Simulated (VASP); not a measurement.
Level of theory: PBE GGA, VASP's PBE PAW potentials (set 64) (plane waves; VASP).

VASP input:

**POSCAR**
```
Pt, (111) planes slid
1
    2.7718590000     0.0000000000     0.0000000000
   -1.3859290000     2.4005000000     0.0000000000
    0.0000000000     0.0000000000    20.3689170000
Pt
9
Direct
  0.0000000000   0.0000000000   0.0001000000
  0.6666670000   0.3333330000   0.1112110000
  0.3333330000   0.6666670000   0.2223220000
  0.0000000000   0.0000000000   0.3334330000
  0.6666670000   0.3333330000   0.4445440000
  0.3333330000   0.6666670000   0.5556560000
  0.0000000000   0.0000000000   0.6667670000
  0.6666670000   0.3333330000   0.7778780000
  0.3333330000   0.6666670000   0.8889890000
```

INCAR:
```
NELM  =  100   # most electronic steps
SIGMA  =  0.1   # width (eV)
ALGO  =  Normal
LREAL  =  Auto
NSW  =  40   # most ionic steps
LASPH  =  .True.   # aspherical one-centre terms
LMAXMIX  =  6   # l cut-off of mixed one-centre charges
GGA  =  PE   # PBE
LWAVE  =  .True.
EDIFFG  =  -0.03   # ionic stop
LCHARG  =  .False.
PREC  =  Normal
EDIFF  =  1E-5   # SCF stop (eV)
ENCUT  =  400
NELMIN  =  4
ISMEAR  =  1
SYMPREC  =  1E-4
IBRION  =  2
ISIF  =  2
SYSTEM  =  Pt, (111) planes slid
```

**KPOINTS**
```
Automatic mesh
0
Gamma
14 14 2
0 0 0
```

POTCAR, in this order: Pt (PBE.64 set). Program: vasp_std.

**Question.** What will the output report for the number of irreducible k-points (NKPTS), largest plane-wave count, number of space-group operations, FFT grid (NGX, NGY, NGZ)?

**Answer.** 
- number of irreducible k-points (NKPTS): 48
- largest plane-wave count: 2509
- number of space-group operations: 12
- FFT grid (NGX, NGY, NGZ): 14 × 14 × 100

The cell is a supercell of Pt (fcc). Despite its title, no planes are slid here: it is the zero-slip start of a slip series, with perfect ABC stacking. VASP warned that the highest band is occupied, so more bands are needed.
